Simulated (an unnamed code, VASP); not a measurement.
## Cross-check of W (S9(114) boundary in bcc W) between VASP and the unnamed code

Aim: how closely do two programs agree when they are given the same cell, functional and k mesh? Of the first pair: The structure shown is the start of the unnamed-code relaxation below; VASP solves that cell, so the two are compared at the walk's first step.

Main program and level: unnamed code; plane waves, with VASP 6.6.1 beside it; PBE.

## (1) The starting structure

The cell holds 25 atoms: 25 W. Its edges and angles: a = 5.248 Å, b = 4.476 Å, c = 29.649 Å, α = 90.0°, β = 90.0°, γ = 64.8°. It derives from W. As first built, before any earlier steps moved the atoms or strained the cell (in the runner's words): plane [1, 1, 4]; removed 2; opened 0. Vacuum lies along c.

## (2) the unnamed code: relaxation, PBE

The unnamed code runs on its PAW soft_1 files.

The two programs are compared at the cell with which this relaxation starts, whose forces are those of its first step.

input.yaml reads:

```yaml
crystal:
  lattice:
    - [5.2482270683, 0.0, 0.0]
    - [1.9084462066, 4.0484257627, 0.0]
    - [0.0, 0.0, 29.6487628425]
  atoms:
    - { symbol: W, position: [0.8888888889, 0.0555555557, 0.1686411007] }
    - { symbol: W, position: [0.4444444445, 0.7777777779, 0.1938006838] }
    - { symbol: W, position: [0.0, 0.5000000001, 0.218960267] }
    - { symbol: W, position: [0.5555555556, 0.2222222223, 0.2441198501] }
    - { symbol: W, position: [0.1111111111, 0.9444444445, 0.2692794333] }
    - { symbol: W, position: [0.6666666667, 0.6666666667, 0.2944390164] }
    - { symbol: W, position: [0.2222222222, 0.3888888889, 0.3195985995] }
    - { symbol: W, position: [0.7777777778, 0.1111111111, 0.3447581827] }
    - { symbol: W, position: [0.3333333333, 0.8333333334, 0.3699177658] }
    - { symbol: W, position: [0.8888888889, 0.5555555556, 0.3950773489] }
    - { symbol: W, position: [0.4444444444, 0.2777777778, 0.4202369321] }
    - { symbol: W, position: [0.0, 0.0, 0.4453965152] }
    - { symbol: W, position: [0.8888888889, 0.5555555556, 0.4957156815] }
    - { symbol: W, position: [0.3333333333, 0.8333333334, 0.5208752646] }
    - { symbol: W, position: [0.7777777778, 0.1111111111, 0.5460348478] }
    - { symbol: W, position: [0.2222222222, 0.3888888889, 0.5711944309] }
    - { symbol: W, position: [0.6666666667, 0.6666666667, 0.5963540141] }
    - { symbol: W, position: [0.1111111111, 0.9444444445, 0.6215135972] }
    - { symbol: W, position: [0.5555555556, 0.2222222223, 0.6466731803] }
    - { symbol: W, position: [0.0, 0.5000000001, 0.6718327635] }
    - { symbol: W, position: [0.4444444445, 0.7777777779, 0.6969923466] }
    - { symbol: W, position: [0.8888888889, 0.0555555557, 0.7221519297] }
    - { symbol: W, position: [0.3333333334, 0.3333333334, 0.7473115129] }
    - { symbol: W, position: [0.7777777778, 0.6111111112, 0.772471096] }
    - { symbol: W, position: [0.2222222223, 0.888888889, 0.7976306792] }
kpoints:
  mp_grid: { grid: [6, 6, 1] }
hamiltonian:
  xc: pbe
  pseudopotentials: { kind: paw, paw: { folder: soft_1 } }
scf:
  occupations: { method: fermi_dirac, width: 0.1 }
relax:
  f_tol: 0.03
  max_steps: 80
  constraints: [{ sites: [0, 1, 2, 3, 4] }]
```

Started as:

```bash
> dft run input.yaml --threads 8 --pin off --max-ram 15360MiB --backend cpu --events-out ev --progress --plain --runs-dir out
```

Numbers of over 12 decimals in the logs are rounded to 6 here.

Output:

```text
Engine: dft, aarch64-unknown-linux-gnu
Pseudopotentials: kind: paw
Pseudopotential: W, paw, valence charge 14, recommended cutoff 420 eV (normal), soft_1/W.paw
Functional definition: PBE
  parameter kappa = 0.804
  parameter beta = 0.066725
  exchange = pbe_x(kappa = kappa, mu = beta*pi^2/3)
  correlation = pbe_c(beta = beta)
Crystal: 25 atoms, lattice volume = 629.949 Å³
Basis set: ecut = 420 eV, 12319 PW (Γ), exchange–correlation on 72×60×400 points (8 copies of the dense FFT grid, shifted against one another)
Bands: 210, of which v1, the nominal top of the filled ones, is band 175 counted from 1 (174 counted from 0)
Symmetry: 2 space group operations
Space group: Cm (ITA 8), of the structure as read, at distance tolerance 8.6e-5 Å
k-points: 13 of 36 (time reversal used)
Non-local potential: W, projectors of the file, l = 0: 3, l = 1: 2, l = 2: 2, l = 3: 1
PAW form: soft (Blöchl's): semilocal exchange-correlation on the pseudo side does not see the compensation charge
PAW one-centre angular grid: W, 590 points (default); XC on 64 Gauss nodes
Initial density: superposition of atomic densities (neutral atoms: chi_scale 0, normalization atom)
Initial wavefunctions: pseudopotential atomic-orbital guess
Functional: x = pbe(κ = 0.804, μ = 0.219515), c = pbe(β = 0.066725)
SCF iter   1: F=—  HF=-259645.763874 eV  |F-HF|=—  |Δ(HF+E_count)|=         —  Δρ=5.78e-2  dr2=2.08e2  ethr=3.10e-3  ⟨swp⟩=7.8  Hψ=11634  notcnv=0
preconditioner: auto → LDOS  [metal: Δε(μ)=0.026 eV  Ē_g=5.000 eV  σ=0.100 eV  W_gap=0.06  n_scr=156 (ndim 8)  ℏωp=18.1 eV  f_vac=0.282  D(μ)=15.48/eV (n_scr^D=100)  β→1.0]
SCF iter   2: F=—  HF=-259647.132643 eV  |F-HF|=—  |Δ(HF+E_count)|=    1.37e0  Δρ=6.13e-2  dr2=4.54e2  ethr=3.10e-3  ⟨swp⟩=12.5  Hψ=14299  notcnv=0  defer=7
SCF iter   3: F=—  HF=-259634.114362 eV  |F-HF|=—  |Δ(HF+E_count)|=    1.30e1  Δρ=1.09e-2  dr2=6.25e0  ethr=3.10e-3  ⟨swp⟩=10.3  Hψ=8995  notcnv=0  defer=7
SCF iter   4: F=—  HF=-259633.946382 eV  |F-HF|=—  |Δ(HF+E_count)|=   1.68e-1  Δρ=3.35e-3  dr2=2.68e-1  ethr=1.79e-3  ⟨swp⟩=3.7  Hψ=4307  notcnv=0  defer=5
SCF iter   5: F=—  HF=-259633.903571 eV  |F-HF|=—  |Δ(HF+E_count)|=   4.28e-2  Δρ=1.16e-3  dr2=5.40e-2  ethr=7.66e-5  ⟨swp⟩=5.9  Hψ=5445  notcnv=0  defer=6
SCF iter   6: F=—  HF=-259633.903872 eV  |F-HF|=—  |Δ(HF+E_count)|=   3.01e-4  Δρ=5.13e-4  dr2=1.17e-2  ethr=1.54e-5  ⟨swp⟩=2.3  Hψ=3732  notcnv=0  defer=2
SCF iter   7: F=—  HF=-259633.903028 eV  |F-HF|=—  |Δ(HF+E_count)|=   8.44e-4  Δρ=1.45e-4  dr2=6.51e-4  ethr=3.34e-6  ⟨swp⟩=2.2  Hψ=3740  notcnv=0  defer=1
SCF iter   8: F=—  HF=-259633.903053 eV  |F-HF|=—  |Δ(HF+E_count)|=   2.48e-5  Δρ=5.87e-5  dr2=1.63e-4  ethr=1.86e-7  ⟨swp⟩=2.9  Hψ=4173  notcnv=0
SCF iter   9: F=-259633.903050 eV  HF=-259633.903054 eV  |F-HF|=4.01e-6  |Δ(HF+E_count)|=   1.03e-6  Δρ=2.08e-5  dr2=1.07e-5  ethr=6.43e-9  ⟨swp⟩=3.7  Hψ=10147  notcnv=0
SCF 1 converged in 9 iterations: F = -259633.903050 eV  dr2 = 1.07e-5
  greatest PAW one-centre occupation: 0.999 electrons in one spin orbital (limit 2), on the W atom at site 15 (counted from 0), in its partial waves of l = 0
relax step   1: F+E_penalty+E_count = -259633.90304990 eV  Δ(F+E_penalty+E_count) = +0.000e0 eV  max|allowed force component| = 2.516e0 eV/Å  Δτ_max = 0.0000 Å  (9 SCF iters, dr2 threshold 2.25e-5 eV, accepted)
[...]
relax step   4: F+E_penalty+E_count = -259634.77518769 eV  Δ(F+E_penalty+E_count) = -1.803e-2 eV  max|allowed force component| = 6.081e-1 eV/Å  Δτ_max = 0.2000 Å  (7 SCF iters, dr2 threshold 1.07e-5 eV, accepted)
[...]
relax step   5: F+E_penalty+E_count = -259634.82417196 eV  Δ(F+E_penalty+E_count) = -4.898e-2 eV  max|allowed force component| = 8.487e-2 eV/Å  Δτ_max = 0.1092 Å  (5 SCF iters, dr2 threshold 3.18e-5 eV, accepted)
[...]
relax step   6: F+E_penalty+E_count = -259634.82789876 eV  Δ(F+E_penalty+E_count) = -3.727e-3 eV  max|allowed force component| = 5.409e-2 eV/Å  Δτ_max = 0.0498 Å  (8 SCF iters, accepted)
[...]
relax step   7: F+E_penalty+E_count = -259634.82902862 eV  Δ(F+E_penalty+E_count) = -1.130e-3 eV  max|allowed force component| = 2.141e-2 eV/Å  Δτ_max = 0.0245 Å  (6 SCF iters, accepted)
SCF converged after 6 iterations
Free energy (F): -259634.829029 eV
Harris-Foulkes:  -259634.829029 eV  (|F-HF|=5.30e-9)
Internal energy: -259634.279160 eV  (E = F + TS)
E sigma→0 (E₀):  -259634.554094 eV
Entropy (-TS):   -0.549869 eV (-21.995 meV/atom)
Fermi energy:    12.582002 eV
--- Per-component energies (eV) ---
  E_band       = -5461.219973
  E_kinetic    = 10510.863888
  E_local      = -326185.318894  (includes V_loc(G=0)·N_el)
  E_nonlocal   = -629.602140
  E_hartree    = 160329.817036
  E_xc         = -6671.778886
  E_vxc        = -5755.819909  (∫ρ·V_xc dr)
  E_paw        = -214445.129923  (= ΣΔE_a)
  E_vpaw       = -4061.024191  (= ΣTr[D̂ρ^β])
  E_aug_tail   = 0.003719  (compensation charges beyond the density's cutoff)
  E_ewald      = 117456.866040
  E_smearing   = -0.549869  (= −TS)
  E_closure    = -0.000000  (closes the sum)
  Σ components = -259634.829029   (vs F -259634.829029, Δ=0.00e0)
--- Forces (eV/Å), atoms counted from 1 ---
  atom   1  W      0.11528888    -0.05434770     2.52518592
  atom   2  W     -0.40471871     0.19078623     0.05327712
  atom   3  W      0.04611657    -0.02173956    -1.21980406
  atom   4  W     -0.00382330     0.00180232    -1.36308023
  atom   5  W      0.25362439    -0.11955968     0.00148811
  atom   6  W     -0.00616084     0.00290425    -0.00369821
  atom   7  W      0.00128107    -0.00060390    -0.00773962
  atom   8  W     -0.01070933     0.00504843     0.01352903
  atom   9  W      0.01959788    -0.00923853    -0.00339895
  atom  10  W     -0.00607701     0.00286473     0.02140646
  atom  11  W      0.00793402    -0.00374013    -0.00934182
  atom  12  W     -0.00594198     0.00280108    -0.01091740
  atom  13  W     -0.01503361     0.00708691    -0.00134732
  atom  14  W      0.01853054    -0.00873538     0.00998224
  atom  15  W     -0.01030518     0.00485791     0.00133303
  atom  16  W      0.00507629    -0.00239299    -0.00482494
  atom  17  W     -0.00531060     0.00250344    -0.00606050
  atom  18  W      0.00325381    -0.00153386    -0.00372231
  atom  19  W     -0.00607698     0.00286472     0.00096656
  atom  20  W      0.00319962    -0.00150832     0.00032744
  atom  21  W      0.00105773    -0.00049862     0.00072505
  atom  22  W      0.00060977    -0.00028745    -0.00072490
  atom  23  W      0.00216749    -0.00102176     0.01184783
  atom  24  W     -0.00819141     0.00386147    -0.00674510
  atom  25  W      0.00464208    -0.00218830     0.00131881
  max |Σ_I F_I| component: 3.12e-5 eV/Å
--- Relaxed structure (7 steps of the walk, 7 accepted, 0 SCFs on fresh bases) ---
  F+E_penalty+E_count = -259634.82902862 eV   max|allowed force component| = 2.141e-2 eV/Å
  atoms:
    - { symbol: W, position: [0.888889, 0.055556, 0.1686411007] }
    - { symbol: W, position: [0.444444, 0.777778, 0.193801] }
    - { symbol: W, position: [2.7755575615628914e-17, 0.500000, 0.218960] }
    - { symbol: W, position: [0.5555555556, 0.222222, 0.244120] }
    - { symbol: W, position: [0.111111, 0.944444, 0.269279] }
    - { symbol: W, position: [0.666006, 0.666997, 0.294394] }
    - { symbol: W, position: [0.223341, 0.388330, 0.320388] }
    - { symbol: W, position: [0.774325, 0.112838, 0.345303] }
    - { symbol: W, position: [0.340487, 0.829757, 0.370599] }
    - { symbol: W, position: [0.886559, 0.556721, 0.393647] }
    - { symbol: W, position: [0.439895, 0.280052, 0.431433] }
    - { symbol: W, position: [0.00105211, -0.000526056, 0.441117] }
    - { symbol: W, position: [0.871530, 0.564235, 0.487367] }
    - { symbol: W, position: [0.327354, 0.836323, 0.511953] }
    - { symbol: W, position: [0.757895, 0.121053, 0.535106] }
    - { symbol: W, position: [0.206455, 0.396772, 0.561073] }
    - { symbol: W, position: [0.647225, 0.676387, 0.586608] }
    - { symbol: W, position: [0.092637, 0.953681, 0.612282] }
    - { symbol: W, position: [0.540328, 0.229836, 0.637359] }
    - { symbol: W, position: [-0.012170, 0.506085, 0.662232] }
    - { symbol: W, position: [0.433753, 0.783124, 0.687668] }
    - { symbol: W, position: [0.872306, 0.063847, 0.714885] }
    - { symbol: W, position: [0.316633, 0.341684, 0.740077] }
    - { symbol: W, position: [0.745025, 0.627487, 0.761698] }
    - { symbol: W, position: [0.209835, 0.895082, 0.783349] }
```

Wall time 5.6 min (8 threads of Arm Neoverse N1, shared host); peak memory 4.8 GiB.

In the SCF lines HF is the Harris–Foulkes energy and dr2 the Hartree energy of the density residual, in eV; the loop may stop once dr2 is under the threshold and the program's other checks hold. Hψ counts applications of the Hamiltonian.

(Part 1 of 3 ends here.)

[Lines on the potential files, build, host, timing and source positions are cut from VASP's logs without a mark.]

[Logs are printed without paths, hosts, clocks, repeated set-up lines and the standing remarks that a program may print on its own settings, such as how far it seeks lower states.]

[Hosts, paths, dates, database ids (printed as entryN), source tags and the programs' standing remarks are cut or masked in the printed files.]

[VASP runs that did not converge can be left out without a line of their own.]
